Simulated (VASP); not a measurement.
VASP ran on this input.

### KPOINTS
```
Automatic mesh
0
Gamma
4 4 4
0 0 0
```

**POSCAR**
```
K2S
1
    0.0000000000     3.7050000000     3.7050000000
    3.7050000000     0.0000000000     3.7050000000
    3.7050000000     3.7050000000     0.0000000000
K S
2 1
Direct
  0.2500000000   0.2500000000   0.2500000000
  0.7500000000   0.7500000000   0.7500000000
  0.0000000000   0.0000000000   0.0000000000
```

### INCAR
```
SYSTEM = K2S
PREC = Accurate
ENCUT = 400
EDIFF = 1E-6
NELM = 6
ALGO = Normal
LREAL = .FALSE.
LASPH = .TRUE.
ISMEAR = 0
SIGMA = 0.05
GGA = PE
LWAVE = .FALSE.
LCHARG = .FALSE.
ISIF = 2
```

POTCAR, in this order: K_sv S (PBE.64 set). Program: vasp_std.

Output of the run:

standard output:
```
 POSCAR found type information on POSCAR K S
 POSCAR found :  2 types and       3 ions
 Reading from existing POTCAR
 Reading from existing POTCAR
 LDA part: xc-table for (Slater+PW92), standard interpolation
 POSCAR, INCAR and KPOINTS ok, starting setup
 WAVECAR not read
 entering main loop
       N       E                     dE             d eps       ncg     rms          rms(c)
DAV:   1     0.139000997908E+03    0.13900E+03   -0.97116E+03   256   0.105E+03
DAV:   2    -0.683790414838E+00   -0.13968E+03   -0.13655E+03   288   0.295E+02
DAV:   3    -0.106506548360E+02   -0.99669E+01   -0.99516E+01   480   0.676E+01
DAV:   4    -0.108525338532E+02   -0.20188E+00   -0.20184E+00   360   0.881E+00
DAV:   5    -0.108616413052E+02   -0.91075E-02   -0.91074E-02   432   0.126E+00    0.527E+00
DAV:   6    -0.947904715761E+01    0.13826E+01   -0.41872E+00   280   0.864E+00

 -----------------------------------------------------------------------------
|                                                                             |
|           W    W    AA    RRRRR   N    N  II  N    N   GGGG   !!!           |
|           W    W   A  A   R    R  NN   N  II  NN   N  G    G  !!!           |
|           W    W  A    A  R    R  N N  N  II  N N  N  G       !!!           |
|           W WW W  AAAAAA  RRRRR   N  N N  II  N  N N  G  GGG   !            |
|           WW  WW  A    A  R   R   N   NN  II  N   NN  G    G                |
|           W    W  A    A  R    R  N    N  II  N    N   GGGG   !!!           |
|                                                                             |
|     The electronic self-consistency was not achieved in the given           |
|     number of steps (NELM). The forces and other quantities evaluated       |
|     might not be reliable so examine the results carefully. If you find     |
|     spurious results, we suggest increasing NELM, if you were close to      |
|     convergence or switching to a different ALGO or adjusting the           |
|     density mixing parameters otherwise.                                    |
|                                                                             |
 -----------------------------------------------------------------------------

   1 F= -.94790472E+01 E0= -.94790472E+01  d E =-.109078E-10
```

**OUTCAR**
```
------------------------ aborting loop EDIFF was not reached (unconverged)  ----------------------------
  FORCE on cell =-STRESS in cart. coord.  units (eV):
  Direction    XX          YY          ZZ          XY          YZ          ZX
  --------------------------------------------------------------------------------------
  Total        3.4721249      3.4721249      3.4721249      0.0000000     -0.0000000     -0.0000000
  in kB       54.6904233     54.6904233     54.6904233      0.0000000     -0.0000000     -0.0000000
  external PRESSURE =      54.6904233 kB  Pullay stress =       0.0000000 kB
  volume of cell :      101.72
      direct lattice vectors                 reciprocal lattice vectors
     0.000000000  3.705000000  3.705000000    -0.134952767  0.134952767  0.134952767
     3.705000000  0.000000000  3.705000000     0.134952767 -0.134952767  0.134952767
     3.705000000  3.705000000  0.000000000     0.134952767  0.134952767 -0.134952767
  FREE ENERGIE OF THE ION-ELECTRON SYSTEM (eV)
  ---------------------------------------------------
  free  energy   TOTEN  =        -9.4790471576 eV

  energy  without entropy=       -9.4790471576  energy(sigma->0) =       -9.47904716
```
(Selected blocks of OUTCAR.)

Question: Read the log: what went wrong, and how is it fixed?

Answer: The cause: NELM is too small, so the electronic loop ends before EDIFF is met. The run did not converge; its last values are not results. Against the sound run, the energy per atom (σ→0) drops by 0.021 eV/atom; the pressure rises by 5.01 GPa; the band gap rises by 0.27 eV. To mend it, set NELM = 100.

The mended run (PBE GGA, plane waves, VASP's PBE PAW potentials (set 64)) converges, and its OSZICAR ends with
```
   1 F= -.94169245E+01 E0= -.94169245E+01  d E =-.268644E-18
```

The compound is K2S in the antifluorite structure. The cell was not relaxed at this level.
